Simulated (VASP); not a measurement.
Given:

```
As
1.0
    6.74021    -1.78808     0.99996
    6.74021     1.78808     0.99996
    5.82683     0.00000     3.95926
As
2
Direct
  0.20046   0.20046   0.20046
  0.79954   0.79954   0.79954
```

Method: RPBE GGA, VASP's PBE PAW potentials (set 64) (plane waves; VASP 6.6.1). Numerical set-up: 520 eV cut-off, 8×8×8 Γ-centred mesh, Gaussian smearing of 0.050 eV, potentials As.

Problem. The ions and cell shape at fixed volume are relaxed. Predict the relaxed structure.

Solution. 
```
As
1.0
    6.49815    -1.82358     0.90380
    6.49815     1.82358     0.90380
    5.56663     0.00000     3.92184
As
2
Direct
  0.20254   0.20254   0.20254
  0.79746   0.79746   0.79746
```
Space group R-3m (166), at a tolerance of 0.03 Å.

Problem. How much energy does the relaxation gain?

Solution. The energy (σ→0) changes by -15.9 meV/atom, in 9 ionic steps.

This is As in a hypothetical, strongly expanded form of the a7 structure: its layers lie much farther apart than in real grey arsenic, so it resembles a stack of nearly separate layers. RPBE has no dispersion term to hold such layers together. This cell is one point of a volume scan, at 0.94 of a reference volume that is itself far above that of grey arsenic. Symmetry was kept, so distortions that lower it aren't found.
